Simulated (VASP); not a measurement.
A convergence study with VASP on NbC (rock salt): a few settings are varied, all else stays as given below, so the limit is that of these other settings. The cell's lengths are 1 % over those of the tabulated start and one atom is moved, so it is off equilibrium.

```yaml
crystal:
  lattice:
    - [0.00000, 2.25735, 2.25735]
    - [2.25735, 0.00000, 2.25735]
    - [2.25735, 2.25735, 0.00000]
  atoms:
    - { symbol: Nb, position: [0.00000, 0.00000, 0.00000] }
    - { symbol: C, position: [0.48658, 0.51342, 0.51342] }
```

All values below come from PBE GGA, VASP's PBE PAW potentials (set 64) (plane waves; VASP 6.6.1). The last row used: LREAL = Auto, 700 eV cut-off, 12×12×12 Γ-centred mesh, first-order Methfessel-Paxton smearing of 0.10 eV, potentials Nb_sv C.

```
setting                                        E (eV/atom)  pressure (GPa)  plane waves
---------------------------------------------  -----------  --------------  -----------
ENCUT = 400, LREAL = .FALSE., PREC = Normal       -10.2579           -6.82          444
ENCUT = 500, LREAL = .FALSE., PREC = Normal       -10.2548           -5.63          604
ENCUT = 600, LREAL = .FALSE., PREC = Normal       -10.2551           -5.72          781
ENCUT = 700, LREAL = .FALSE., PREC = Normal       -10.2562           -5.76          982
ENCUT = 400, LREAL = .FALSE., PREC = Accurate     -10.2576           -6.84          444
ENCUT = 500, LREAL = .FALSE., PREC = Accurate     -10.2548           -5.63          604
ENCUT = 600, LREAL = .FALSE., PREC = Accurate     -10.2551           -5.72          781
ENCUT = 700, LREAL = .FALSE., PREC = Accurate     -10.2562           -5.76          982
ENCUT = 400, LREAL = Auto, PREC = Normal          -10.2582           -6.71          444
ENCUT = 500, LREAL = Auto, PREC = Normal          -10.2545           -5.58          604
ENCUT = 600, LREAL = Auto, PREC = Normal          -10.2550           -5.69          781
ENCUT = 700, LREAL = Auto, PREC = Normal          -10.2561           -5.76          982
ENCUT = 400, LREAL = Auto, PREC = Accurate        -10.2575           -6.84          444
ENCUT = 500, LREAL = Auto, PREC = Accurate        -10.2547           -5.63          604
ENCUT = 600, LREAL = Auto, PREC = Accurate        -10.2550           -5.73          781
ENCUT = 700, LREAL = Auto, PREC = Accurate        -10.2563           -5.78          982
```

Left out are rungs that failed or repeat a setting and relaxations that didn't move; long series are thinned to 24 rows.

The compound is NbC in the rock salt structure. The cell was not relaxed at this level, it is distorted from the ideal structure. The electron count is odd and the run is not spin-polarised, which forces a metal.
